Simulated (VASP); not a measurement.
Level of theory: PBE GGA, VASP's PBE PAW potentials (set 64) (plane waves; VASP).

VASP input:

File KPOINTS:
```
k-points along high-symmetry lines
15
Line-mode
Reciprocal
  0.000000   0.000000   0.000000 ! GAMMA
  0.000000   0.500000   0.000000 ! X

  0.000000   0.500000   0.000000 ! X
  0.500000   0.500000   0.000000 ! M

  0.500000   0.500000   0.000000 ! M
  0.000000   0.000000   0.000000 ! GAMMA

  0.000000   0.000000   0.000000 ! GAMMA
  0.500000   0.500000   0.500000 ! R

  0.500000   0.500000   0.500000 ! R
  0.000000   0.500000   0.000000 ! X

  0.500000   0.500000   0.500000 ! R
  0.500000   0.500000   0.000000 ! M
```

POSCAR:
```
MnO
1
    2.7681613244    -0.0000000000     0.0000000000
   -0.0000000000     2.7681613244     0.0000000000
   -0.0000000000    -0.0000000000     2.7681613244
Mn O
1 1
Direct
  0.0000000000   0.0000000000   0.0000000000
  0.5000000000   0.5000000000   0.5000000000
```

INCAR:
```
SYSTEM = MnO
PREC = Accurate
ENCUT = 520
EDIFF = 1E-7
NELM = 100
ALGO = Normal
LREAL = .FALSE.
LASPH = .TRUE.
ISMEAR = 0
SIGMA = 0.05
GGA = PE
LMAXMIX = 4
ISPIN = 2
MAGMOM = 4.4 0.2
LORBIT = 11
LWAVE = .FALSE.
LCHARG = .FALSE.
ICHARG = 11
```

POTCAR, in this order: Mn_pv O (PBE.64 set). Program: vasp_std. Read from the step before: CHGCAR.

Output

File OSZICAR:
```
       N       E                     dE             d eps       ncg     rms          rms(c)
DAV:   1     0.150862210466E+03    0.15086E+03   -0.11479E+04  5414   0.153E+03
DAV:   2    -0.856537372045E+01   -0.15943E+03   -0.15056E+03  6205   0.381E+02
DAV:   3    -0.144423880030E+02   -0.58770E+01   -0.58113E+01  5673   0.812E+01
DAV:   4    -0.144905295169E+02   -0.48142E-01   -0.48123E-01  6100   0.749E+00
DAV:   5    -0.144912023712E+02   -0.67285E-03   -0.67285E-03  5736   0.862E-01
DAV:   6    -0.144912197899E+02   -0.17419E-04   -0.17419E-04  6254   0.126E-01
DAV:   7    -0.144912203387E+02   -0.54882E-06   -0.54889E-06  5638   0.220E-02
DAV:   8    -0.144912203581E+02   -0.19365E-07   -0.19295E-07  4667   0.381E-03
   1 F= -.14491220E+02 E0= -.14489337E+02  d E =-.376589E-02  mag=     4.9553
```

**OUTCAR**
```



 magnetization (x)

# of ion       s       p       d       tot
------------------------------------------
    1        0.061   0.029   4.047   4.138
    2        0.035   0.146   0.000   0.181
--------------------------------------------------
tot          0.096   0.175   4.047   4.319
```
(Selected blocks of OUTCAR.)

OUTCAR:
```
 val. band max:        7.2002580175   @ k =   0.2143   0.5000   0.2143

 cond. band min:       7.2174669261   @ k =   0.2500   0.5000   0.2500



 spin component 1

 k-point     1 :       0.0000    0.0000    0.0000
  band No.  band energies     occupation
      1     -43.0385      1.00000
      2     -43.0385      1.00000
      3     -43.0385      1.00000
      4     -12.0444      1.00000
      5       3.0185      1.00000
      6       3.0185      1.00000
      7       4.7253      1.00000
      8       4.7253      1.00000
      9       4.7253      1.00000
     10       5.3745      1.00000
     11       5.3745      1.00000
     12       5.3745      1.00000
     13       6.7399      1.00000
     14      21.3599      0.00000
     15      21.3599      0.00000

 k-point     2 :       0.0000    0.0357    0.0000
  band No.  band energies     occupation
      1     -43.0401      1.00000
      2     -43.0383      1.00000
      3     -43.0383      1.00000
      4     -12.0339      1.00000
      5       2.9988      1.00000
      6       3.0225      1.00000
      7       4.6293      1.00000
      8       4.6640      1.00000
      9       4.6640      1.00000
     10       5.3755      1.00000
     11       5.4384      1.00000
     12       5.4384      1.00000
     13       6.8688      1.00000
     14      21.2494      0.00000
     15      21.3632      0.00000

 k-point     3 :       0.0000    0.0714    0.0000
  band No.  band energies     occupation
      1     -43.0450      1.00000
      2     -43.0379      1.00000
      3     -43.0379      1.00000
      4     -12.0025      1.00000
      5       2.9193      1.00000
      6       3.0342      1.00000
      7       4.4308      1.00000
      8       4.5244      1.00000
      9       4.5244      1.00000
     10       5.3784      1.00000
     11       5.5860      1.00000
     12       5.5860      1.00000
     13       7.1869      0.66511
     14      20.9443      0.00000
...
```

The density is held fixed in this step, so its total energy and stress have no physical meaning. The occupations and printed moments come from the k-points of the path alone, not from a full mesh. The bands are metallic: the "val. band max" and "cond. band min" are only the sampled levels next to the Fermi level, not the edges of a gap. The moments were started parallel, and other spin orders were not tried in this run.

The structure was generated: MnO was put into the CsCl type type (Pm-3m), which need not be its known phase. It was relaxed first, which changed the volume by +12 %.
